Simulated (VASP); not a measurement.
These are PBE GGA, VASP's PBE PAW potentials (set 64) (plane waves; VASP 6.6.1) values and carry that method's errors.

The input files of a VASP run:

**POSCAR**
```
Nb16
1
    6.6172211722     0.0000000000     0.0000000000
    3.3086105861     4.6790822083     0.0000000000
    0.0000000000     0.0000000000    21.0551525704
Nb
16
Direct
  0.7500000000   0.5000000000   0.3359362904
  0.2500000000   0.5000000000   0.3359362904
  0.7500000000   1.0000000000   0.3359362904
  0.2500000000   1.0000000000   0.3359362904
  0.0000000000   0.0000000000   0.4425823757
  0.5000000000   1.0000000000   0.4425823757
  0.0000000000   0.5000000000   0.4425823757
  0.5000000000   0.5000000000   0.4425823757
  0.7500000000   0.5000000000   0.5574176243
  0.2500000000   0.5000000000   0.5574176243
  0.7500000000   1.0000000000   0.5574176243
  0.2500000000   0.0000000000   0.5574176243
  0.0000000000   0.0000000000   0.6640637096
  0.5000000000   0.0000000000   0.6640637096
  0.0000000000   0.5000000000   0.6640637096
  0.5000000000   0.5000000000   0.6640637096
```

**KPOINTS**
```
Automatic mesh
0
Gamma
5 6 1
0 0 0
```

### INCAR
```
SYSTEM = Nb16
PREC = Normal
ENCUT = 400
EDIFF = 1E-6
NELM = 100
ALGO = Normal
LREAL = .FALSE.
LASPH = .TRUE.
ISMEAR = 1
SIGMA = 0.1
GGA = PE
LMAXMIX = 4
LWAVE = .FALSE.
LCHARG = .FALSE.
NELMIN = 4
LDIPOL = .TRUE.
IDIPOL = 3
DIPOL = 0.5 0.5 0.5
LVHAR = .TRUE.
LORBIT = 11
```

POTCAR, in this order: Nb_sv (PBE.64 set). Program: vasp_std. Read from the step before: WAVECAR.

Output of the run:

**OSZICAR**
```
       N       E                     dE             d eps       ncg     rms          rms(c)
DAV:   1    -0.155410533894E+03   -0.15541E+03   -0.25894E-05  5688   0.232E-02    0.932E-03
DAV:   2    -0.155410560540E+03   -0.26646E-04   -0.13318E-04  5680   0.524E-02    0.253E-02
DAV:   3    -0.155410528814E+03    0.31726E-04   -0.69054E-05  4968   0.390E-02    0.368E-03
DAV:   4    -0.155410529281E+03   -0.46687E-06   -0.61714E-06  4368   0.487E-03
   1 F= -.15541053E+03 E0= -.15541183E+03  d E =0.390026E-02
```

File OUTCAR:
```
------------------------ aborting loop because EDIFF is reached ----------------------------------------
  FORCE on cell =-STRESS in cart. coord.  units (eV):
  Direction    XX          YY          ZZ          XY          YZ          ZX
  --------------------------------------------------------------------------------------
  Total      -11.2580635    -16.2321653     -5.8855357      0.0000000      0.0000000      0.0000000
  in kB      -27.6681141    -39.8925978    -14.4644478      0.0000000      0.0000000      0.0000000
  external PRESSURE =     -27.3417199 kB  Pullay stress =       0.0000000 kB
  volume of cell :      651.92
      direct lattice vectors                 reciprocal lattice vectors
     6.617221172  0.000000000  0.000000000     0.151120837 -0.106858563  0.000000000
     3.308610586  4.679082208  0.000000000     0.000000000  0.213717126  0.000000000
     0.000000000  0.000000000 21.055152570     0.000000000  0.000000000  0.047494313
 POSITION                                       TOTAL-FORCE (eV/Angst)
 -----------------------------------------------------------------------------------
      6.61722      2.33954      7.07319        -0.000000     -0.000000      0.114834
      3.30861      2.33954      7.07319        -0.000000      0.000000      0.114834
      4.96292      0.00000      7.07319        -0.000000     -0.000000      0.114834
      1.65431      0.00000      7.07319        -0.000000     -0.000000      0.114834
      0.00000      0.00000      9.31864        -0.000000     -0.000000      0.124106
      3.30861      0.00000      9.31864         0.000000     -0.000000      0.124106
      1.65431      2.33954      9.31864         0.000000      0.000000      0.124106
      4.96292      2.33954      9.31864         0.000000     -0.000000      0.124106
      6.61722      2.33954     11.73651        -0.000000     -0.000000     -0.124106
      3.30861      2.33954     11.73651        -0.000000      0.000000     -0.124106
      4.96292      0.00000     11.73651         0.000000      0.000000     -0.124106
      1.65431      0.00000     11.73651         0.000000      0.000000     -0.124106
      0.00000      0.00000     13.98196         0.000000     -0.000000     -0.114834
      3.30861      0.00000     13.98196        -0.000000      0.000000     -0.114834
      1.65431      2.33954     13.98196        -0.000000      0.000000     -0.114834
      4.96292      2.33954     13.98196         0.000000      0.000000     -0.114834
 -----------------------------------------------------------------------------------
    total drift:                                0.000000      0.000000      0.000000
  FREE ENERGIE OF THE ION-ELECTRON SYSTEM (eV)
  ---------------------------------------------------
  free  energy   TOTEN  =      -155.4105292809 eV

  energy  without entropy=     -155.4144295367  energy(sigma->0) =     -155.41182937

 total charge

# of ion       s       p       d       tot
------------------------------------------
    1        2.218   5.951   2.556  10.725
    2        2.218   5.951   2.556  10.725
    3        2.218   5.951   2.556  10.725
    4        2.218   5.951   2.556  10.725
    5        2.218   6.005   2.492  10.716
    6        2.218   6.005   2.492  10.716
    7        2.218   6.005   2.492  10.716
    8        2.218   6.005   2.492  10.716
    9        2.218   6.005   2.492  10.716
   10        2.218   6.005   2.492  10.716
   11        2.218   6.005   2.492  10.716
   12        2.218   6.005   2.492  10.716
   13        2.218   5.951   2.556  10.725
   14        2.218   5.951   2.556  10.725
   15        2.218   5.951   2.556  10.725
   16        2.218   5.951   2.556  10.725
--------------------------------------------------
tot         35.495  95.647  40.387 171.529
```
(Selected blocks of OUTCAR.)

The run did not end as a converged relaxation.

The cell is a thin slab with vacuum, built from Nb (bcc): (110) face.
